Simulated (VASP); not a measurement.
A cell of CaGaSi (space group P-6m2) near equilibrium:

```xyz
3
Lattice="4.0995 0.0000 0.0000 -2.0498 3.5503 0.0000 0.0000 0.0000 4.2878" Properties=species:S:1:pos:R:3 pbc="T T T"
Ca     2.0498     1.1834     0.0000
Ga     0.0000     0.0000     2.1439
Si     0.0000     2.3669     2.1439
```

All values below come from PBEsol GGA, VASP's PBE PAW potentials (set 64) (plane waves; VASP).

| run | ΔE (meV/atom) | σxx | σyy | σzz | largest shear component, with its sign (GPa) |
|---|---|---|---|---|---|
| as it is | 0.0 | 0.14 | 0.14 | 0.22 | 0.00 |
| after one change | 1.5 | 0.58 | 2.04 | 0.43 | 0.00 |
Stress is in GPa, positive when the cell is compressed.

**Question.** Which change was made?
A) uniaxial strain of -1.0 % along y
B) isotropic strain of -1.0 %
C) uniaxial strain of -4.0 % along x with the ions relaxed
D) isotropic strain of -4.0 %

**Answer.** A, uniaxial strain of -1.0 % along y

The structure comes from a computed database's CaGaSi entry (P-6m2); how it stands against other phases isn't given here. The electron count is odd and the run is not spin-polarised, which forces a metal.
